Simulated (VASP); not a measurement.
VASP input:

**POSCAR**
```
Co
1
    1.2550000000    -2.1737240000     0.0000000000
    1.2550000000     2.1737240000     0.0000000000
    0.0000000000     0.0000000000     4.0700000000
Co
3
Direct
  0.3333330000   0.6666670000   0.2500000000
  0.6666670000   0.3333330000   0.7500000000
  0.6866670000   0.3533330000   0.7700000000
```

### INCAR
```
SYSTEM = Co
PREC = Accurate
ENCUT = 400
EDIFF = 1E-6
NELM = 40
ALGO = Normal
LREAL = .FALSE.
LASPH = .TRUE.
ISMEAR = 1
SIGMA = 0.1
GGA = PE
LMAXMIX = 4
ISPIN = 2
LORBIT = 10
LWAVE = .FALSE.
LCHARG = .FALSE.
ISIF = 2
```

**KPOINTS**
```
Automatic mesh
0
Gamma
13 13 7
0 0 0
```

POTCAR, in this order: Co (PBE.64 set). Program: vasp_std.

The run wrote:

File standard output:
```
...
 POSCAR found :  1 types and       3 ions
 Reading from existing POTCAR

 -----------------------------------------------------------------------------
|                                                                             |
|           W    W    AA    RRRRR   N    N  II  N    N   GGGG   !!!           |
|           W    W   A  A   R    R  NN   N  II  NN   N  G    G  !!!           |
|           W    W  A    A  R    R  N N  N  II  N N  N  G       !!!           |
|           W WW W  AAAAAA  RRRRR   N  N N  II  N  N N  G  GGG   !            |
|           WW  WW  A    A  R   R   N   NN  II  N   NN  G    G                |
|           W    W  A    A  R    R  N    N  II  N    N   GGGG   !!!           |
|                                                                             |
|     You requested a magnetic or noncollinear calculation, but did not       |
|     specify the initial magnetic moment with the MAGMOM tag. Note that      |
|     a default of 1 will be used for all atoms. This ferromagnetic setup     |
|     may break the symmetry of the crystal, in particular it may rule        |
|     out finding an antiferromagnetic solution. Thence, we recommend         |
|     setting the initial magnetic moment manually or verifying carefully     |
|     that this magnetic setup is desired.                                    |
|                                                                             |
 -----------------------------------------------------------------------------

 Reading from existing POTCAR
 LDA part: xc-table for (Slater+PW92), standard interpolation

 -----------------------------------------------------------------------------
|                                                                             |
|           W    W    AA    RRRRR   N    N  II  N    N   GGGG   !!!           |
|           W    W   A  A   R    R  NN   N  II  NN   N  G    G  !!!           |
|           W    W  A    A  R    R  N N  N  II  N N  N  G       !!!           |
|           W WW W  AAAAAA  RRRRR   N  N N  II  N  N N  G  GGG   !            |
|           WW  WW  A    A  R   R   N   NN  II  N   NN  G    G                |
|           W    W  A    A  R    R  N    N  II  N    N   GGGG   !!!           |
|                                                                             |
|     The distance between some ions is very small. Please check the          |
|     nearest-neighbor list in the OUTCAR file.                               |
|     I HOPE YOU KNOW WHAT YOU ARE DOING!                                     |
|                                                                             |
 -----------------------------------------------------------------------------

 POSCAR, INCAR and KPOINTS ok, starting setup
 WAVECAR not read
 entering main loop
       N       E                     dE             d eps       ncg     rms          rms(c)

 -----------------------------------------------------------------------------
|                                                                             |
|     EEEEEEE  RRRRRR   RRRRRR   OOOOOOO  RRRRRR      ###     ###     ###     |
|     E        R     R  R     R  O     O  R     R     ###     ###     ###     |
|     E        R     R  R     R  O     O  R     R     ###     ###     ###     |
|     EEEEE    RRRRRR   RRRRRR   O     O  RRRRRR       #       #       #      |
|     E        R   R    R   R    O     O  R   R                               |
|     E        R    R   R    R   O     O  R    R      ###     ###     ###     |
|     EEEEEEE  R     R  R     R  OOOOOOO  R     R     ###     ###     ###     |
|                                                                             |
|     EDDAV: Call to ZHEGV failed. Returncode = 9 2 16                        |
|                                                                             |
|       ---->  I REFUSE TO CONTINUE WITH THIS SICK JOB ... BYE!!! <----       |
|                                                                             |
 -----------------------------------------------------------------------------
```

Q: Read input and log: which fault does this run have?
(A) LEPSILON was set for a metal
(B) ALGO = VeryFast starts from random orbitals with almost no delay (NELMDL = -1)
(C) ISPIN is misspelt, so the run is not spin-polarised
(D) one atom is typed twice, on or next to the same site

A: D, one atom is typed twice, on or next to the same site. VASP stops with an error: EDDAV: Call to ZHEGV failed. Returncode = 9 2 16 ----> I REFUSE TO CONTINUE WITH THIS SICK JOB ... BYE!!! <----

To mend it, set MAGMOM = 1.8 1.8, correct POSCAR.
**POSCAR**
```
Co
1
    1.2550000000    -2.1737240000     0.0000000000
    1.2550000000     2.1737240000     0.0000000000
    0.0000000000     0.0000000000     4.0700000000
Co
2
Direct
  0.3333330000   0.6666670000   0.2500000000
  0.6666670000   0.3333330000   0.7500000000
```
The mended run (PBE GGA, plane waves, VASP's PBE PAW potentials (set 64)) converges, and its OSZICAR ends with
```
   1 F= -.14064688E+02 E0= -.14064417E+02  d E =-.812737E-03  mag=     3.2425
```

The compound is Co in the hcp structure. The cell was not relaxed at this level, atoms are displaced from their ideal sites.
